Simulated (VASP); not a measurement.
# LuSb in VASP: further runs, part 2 of 2

VASP 6.6.1. The steps go on from the part before.

## 3. Single point, r2SCAN (strain +1.5%)

Input file POSCAR:

```
LuSb
1.0
    0.0000000000      3.4530694935      3.4530694935
    3.4530694935      0.0000000000      3.4530694935
    3.4530694935      3.4530694935      0.0000000000
Lu Sb
1 1
Direct
    0.0000000000      0.0000000000      0.0000000000
    0.2500000000      0.2500000000      0.2500000000
```

Input file INCAR.step1:

```
SYSTEM = LuSb
PREC     = Accurate       ! precision mode
ENCUT    = 550            ! plane-wave cutoff, eV
ISMEAR   = 0              ! smearing method
SIGMA    = 0.01           ! smearing width, eV
LREAL    = .FALSE.        ! projectors in reciprocal space
LASPH    = .TRUE.         ! aspherical terms in the spheres
NELM     = 120            ! most SCF steps
NBANDS   = 27             ! bands
GGA      = PE             ! functional
ALGO     = Normal         ! electronic algorithm
EDIFF    = 1E-5           ! SCF threshold, eV
LWAVE    = .TRUE.         ! write WAVECAR
LCHARG   = .FALSE.        ! write CHGCAR
GGA_COMPAT= .FALSE.
```

Input file INCAR.step2:

```
SYSTEM = LuSb
PREC     = Accurate       ! precision mode
ENCUT    = 550            ! plane-wave cutoff, eV
EDIFF    = 1E-6           ! SCF threshold, eV
ISMEAR   = 0              ! smearing method
SIGMA    = 0.01           ! smearing width, eV
LREAL    = .FALSE.        ! projectors in reciprocal space
LASPH    = .TRUE.         ! aspherical terms in the spheres
NELM     = 120            ! most SCF steps
ALGO     = Normal         ! electronic algorithm
ISIF     = 2              ! what is computed and relaxed
LWAVE    = .FALSE.        ! write WAVECAR
LCHARG   = .TRUE.         ! write CHGCAR
METAGGA  = R2SCAN         ! meta-GGA
LMIXTAU  = .TRUE.       
LELF     = .TRUE.         ! ELF
LVHAR    = .TRUE.       
NBANDS   = 27             ! bands
ISTART   = 1            
GGA_COMPAT= .FALSE.
```

Input file KPOINTS:

```
Automatic mesh
0
G
  6 6 6
  0 0 0
```

Potentials or basis: VASP PAW PBE potentials, release 64 (Lu, Sb_d_GW).

The run is started by

```console
> cat potpaw_PBE.64/Lu/POTCAR potpaw_PBE.64/Sb_d_GW/POTCAR > POTCAR
> cp INCAR.step1 INCAR
> mpirun -np 1 vasp_std > vasp.out
> cp INCAR.step2 INCAR
> mpirun -np 1 vasp_std > vasp.out
```

OUTCAR:

```text
SYSTEM = LuSb
   PREC = Accurate
   ENCUT = 550
   EDIFF = 1E-6
   ISMEAR = 0
   LREAL = .FALSE.
   LASPH = .TRUE.
   NELM = 120
   ISIF = 2
   METAGGA = R2SCAN
   ISTART = 1

 ion  position               nearest neighbor table
   1  0.000  0.000  0.000-   2 2.99   2 2.99   2 2.99   2 2.99
   2  0.250  0.250  0.250-   1 2.99   1 2.99   1 2.99   1 2.99

  LATTYP: Found a face centered cubic cell.
 ALAT       =     6.9061389870

  Lattice vectors:

 A1 = (   0.0000000000,   3.4530694935,   3.4530694935)
 A2 = (   3.4530694935,   0.0000000000,   3.4530694935)
 A3 = (   3.4530694935,   3.4530694935,   0.0000000000)

Analysis of symmetry for initial positions (statically):
=====================================================================
 Subroutine PRICEL returns:
 Original cell was already a primitive cell.

 Routine SETGRP: Setting up the symmetry group for a
 face centered cubic supercell.

 Subroutine GETGRP returns: Found 24 space group operations
 (whereof 24 operations were pure point group operations)
 out of a pool of 48 trial point group operations.
[... 149 lines left out ...]
  ext. energy  EPLUGINS =         0.00000000
  ---------------------------------------------------
  free energy    TOTEN  =       -65.21823104 eV

  energy without entropy =      -65.21823104  energy(sigma->0) =      -65.21823104

 E-fermi :   0.3586     XC(G=0):  -9.0357

 val. band max:        0.2346704452   @ k =   0.5000   0.5000   0.0000
 cond. band min:       2.1329900053   @ k =   0.5000   0.5000   0.0000
 fundamental gap:      1.8983195601
 Fermi energy:         0.3586495906

 k-point     1 :       0.0000    0.0000    0.0000
  band No.  band energies     occupation
      1     -57.3889      2.00000
      2     -27.4431      2.00000
      3     -27.4431      2.00000
      4     -27.4431      2.00000
      5     -26.9492      2.00000
      6     -26.9492      2.00000
[... 469 lines left out ...]
     26       8.3186      0.00000
     27       8.3843      0.00000

------------------------ aborting loop because EDIFF is reached ----------------------------------------

  FORCE on cell =-STRESS in cart. coord.  units (eV):
  Direction    XX          YY          ZZ          XY          YZ          ZX
  --------------------------------------------------------------------------------------
  -------------------------------------------------------------------------------------
  Total       -0.8815872     -0.8815872     -0.8815872     -0.0000000      0.0000000     -0.0000000
  in kB      -17.1525977    -17.1525977    -17.1525977     -0.0000000      0.0000000     -0.0000000
  external PRESSURE =     -17.1525977 kB  Pullay stress =       0.0000000 kB

 VOLUME and BASIS-vectors are now :
 -----------------------------------------------------------------------------
  energy-cutoff  :      550.00
  volume of cell :       82.35
      direct lattice vectors                 reciprocal lattice vectors
     0.000000000  3.453069494  3.453069494    -0.144798708  0.144798708  0.144798708
     3.453069494  0.000000000  3.453069494     0.144798708 -0.144798708  0.144798708
     3.453069494  3.453069494  0.000000000     0.144798708  0.144798708 -0.144798708

 POSITION                                       TOTAL-FORCE (eV/Angst)
 -----------------------------------------------------------------------------------
      0.00000      0.00000      0.00000        -0.000000     -0.000000     -0.000000
      1.72653      1.72653      1.72653         0.000000      0.000000      0.000000
 -----------------------------------------------------------------------------------
    total drift:                                0.000000      0.000000      0.000000

  FREE ENERGIE OF THE ION-ELECTRON SYSTEM (eV)
  ---------------------------------------------------
  free  energy   TOTEN  =       -65.2182310416 eV

  energy  without entropy=      -65.2182310416  energy(sigma->0) =      -65.21823104
```

OUTCAR.step1:

```text
SYSTEM = LuSb
   PREC = Accurate
   ENCUT = 550
   ISMEAR = 0
   LREAL = .FALSE.
   LASPH = .TRUE.
[... 691 lines left out ...]
      0.00000      0.00000      0.00000         0.000000      0.000000      0.000000
      1.72653      1.72653      1.72653        -0.000000     -0.000000     -0.000000
 -----------------------------------------------------------------------------------
    total drift:                                0.000000      0.000000      0.000000

  FREE ENERGIE OF THE ION-ELECTRON SYSTEM (eV)
  ---------------------------------------------------
  free  energy   TOTEN  =        -9.6875471308 eV

  energy  without entropy=       -9.6875471308  energy(sigma->0) =       -9.68754713
```

OSZICAR.step1:

```text
N       E                     dE             d eps       ncg     rms          rms(c)
DAV:   1     0.286712069805E+03    0.28671E+03   -0.15502E+04  1182   0.113E+04
DAV:   2     0.384391940118E+02   -0.24827E+03   -0.24178E+03  1301   0.118E+03
DAV:   3    -0.639437208444E+01   -0.44834E+02   -0.44576E+02  1447   0.236E+02
DAV:   4    -0.100921407148E+02   -0.36978E+01   -0.36856E+01  1580   0.441E+01
DAV:   5    -0.102155078261E+02   -0.12337E+00   -0.12305E+00  1320   0.784E+00    0.556E+00
DAV:   6    -0.974144960358E+01    0.47406E+00   -0.12042E+00  1656   0.255E+01    0.251E+00
DAV:   7    -0.967757803866E+01    0.63872E-01   -0.40572E-01  1280   0.175E+01    0.720E-01
DAV:   8    -0.968486138339E+01   -0.72833E-02   -0.76430E-02  1408   0.153E+01    0.269E-01
DAV:   9    -0.968691325925E+01   -0.20519E-02   -0.80425E-03  1440   0.106E+00    0.164E-01
DAV:  10    -0.968747630905E+01   -0.56305E-03   -0.11786E-03  1344   0.232E+00    0.400E-02
DAV:  11    -0.968753000221E+01   -0.53693E-04   -0.13386E-04  1328   0.494E-01    0.128E-02
DAV:  12    -0.968754706180E+01   -0.17060E-04   -0.50964E-05  1064   0.278E-01    0.913E-03
DAV:  13    -0.968754713077E+01   -0.68971E-07   -0.31261E-06   672   0.109E-01
   1 F= -.96875471E+01 E0= -.96875471E+01  d E =0.000000E+00
```

Run time: 4 min. Hardware: 1 thread of Intel Xeon 6975P-C (Granite Rapids), shared host; peak memory 0.29 GiB.

What came out:

```yaml
Free_energy: -65.2182 eV
Pressure: -1.7 GPa
Band_gap_on_the_k_mesh: 1.90 eV
```

Levels at points of the mesh, in eV from the valence-band top:
```tsv
k point	band 17	band 18	band 19	band 20	band 21	band 22	band 23	band 24
(0.00, 0.00, 0.00)	-4.71	-0.32	-0.32	-0.32	3.24	3.57	3.57	7.01
(0.50, 0.00, 0.00)	-4.72	-1.98	-0.13	-0.13	3.20	3.80	3.80	4.98
(0.50, 0.50, 0.00)	-4.72	-2.10	0.00	0.00	1.90	2.88	4.30	4.33
```

Caveat: the cell differs from its parent crystal (strain +1.5%); the structure was generated, so it needn't be the stable form of LuSb; the PAW data sets were made with another functional, which shifts forces and pressure a little; spin-orbit coupling is left out, which moves the levels of the heavy elements.

## 4. Single point, r2SCAN (epitaxial xy strain -1.5%)

Input file POSCAR:

```
LuSb
1.0
    0.0000000000      3.3510083262      3.4829732586
    3.3510083262      0.0000000000      3.4829732586
    3.3510083262      3.3510083262      0.0000000000
Lu Sb
1 1
Direct
    0.0000000000      0.0000000000      0.0000000000
    0.2500000000      0.2500000000      0.2500000000
```

Input file INCAR.step1:

```
SYSTEM = LuSb
ALGO = Normal
EDIFF = 1E-5
ENCUT = 550
GGA = PE
GGA_COMPAT = .FALSE.
ISMEAR = 0
LASPH = .TRUE.
LCHARG = .FALSE.
LREAL = .FALSE.
LWAVE = .TRUE.
NBANDS = 27
NELM = 120
PREC = Accurate
SIGMA = 0.01
```

Input file INCAR.step2:

```
SYSTEM = LuSb
ALGO = Normal
EDIFF = 1E-6
ENCUT = 550
GGA_COMPAT = .FALSE.
ISIF = 2
ISMEAR = 0
ISTART = 1
LASPH = .TRUE.
LCHARG = .FALSE.
LMIXTAU = .TRUE.
LREAL = .FALSE.
LWAVE = .FALSE.
METAGGA = R2SCAN
NBANDS = 27
NELM = 120
PREC = Accurate
SIGMA = 0.01
```

Input file KPOINTS:

```
k-points
0
G
  6 6 6
  0 0 0
```

The run is started by

```console
> cat potpaw_PBE.64/Lu/POTCAR potpaw_PBE.64/Sb_d_GW/POTCAR > POTCAR
> cp INCAR.step1 INCAR
> mpirun -np 1 vasp_std > vasp.out
> cp INCAR.step2 INCAR
> mpirun -np 1 vasp_std > vasp.out
```

Run time: 9.7 min. Hardware: 1 thread of AMD EPYC 7R43 (Zen 3), shared host; peak memory 0.26 GiB.

Results (log left out):

```yaml
Free_energy: -65.2307 eV
Pressure: 0.4 GPa
Band_gap_on_the_k_mesh: 1.69 eV
```

Stress tensor (GPa, compression positive):
```
0.48 0.00 0.00
0.00 0.48 0.00
0.00 0.00 0.11
```

Levels at points of the mesh, in eV from the valence-band top:
```
           k point  band 18  band 19  band 20  band 21  band 22  band 23
(0.00, 0.00, 0.00)    -0.53    -0.46    -0.46     3.26     3.49     3.62
(0.50, 0.00, 0.00)    -2.18    -0.36    -0.19     3.17     3.76     3.77
(0.50, 0.50, 0.00)    -2.40     0.00     0.00     1.69     2.88     4.30
(0.50, 0.00, 0.50)    -2.27    -0.19    -0.14     1.76     2.81     4.30
```

Caveat: the cell differs from its parent crystal (epitaxial xy strain -1.5%); the structure was generated, so it needn't be the stable form of LuSb; the PAW data sets were made with another functional, which shifts forces and pressure a little; spin-orbit coupling is left out, which moves the levels of the heavy elements. A k mesh can miss the band edges.

## 5. The runs side by side

| cell | gap on the mesh (eV) | pressure (GPa) |
| --- | --- | --- |
| a = 4.787, b = 4.787, c = 4.811 Å, angles 59.8, 59.8, 60.3°, 2 atoms | 1.81 | 0.5 |
| a = 4.883 Å, angles 60.0°, 2 atoms | 1.90 | -1.7 |
| a = 4.833, b = 4.833, c = 4.739 Å, angles 60.6, 60.6, 58.7°, 2 atoms | 1.69 | 0.4 |

Alike in all rows: task single point; level r2SCAN; potentials or basis VASP PAW PBE potentials, release 64 (Lu, Sb_d_GW); no spin polarisation; k mesh 6 × 6 × 6; cutoff (eV) 550; smearing gaussian 0.01 eV.

Caveats: the structure was generated, so it needn't be the stable form of LuSb; the PAW data sets were made with another functional, which shifts forces and pressure a little; spin-orbit coupling is left out, which moves the levels of the heavy elements.

Total energies depend on the potentials used, so only differences within one code and one set of settings carry meaning.
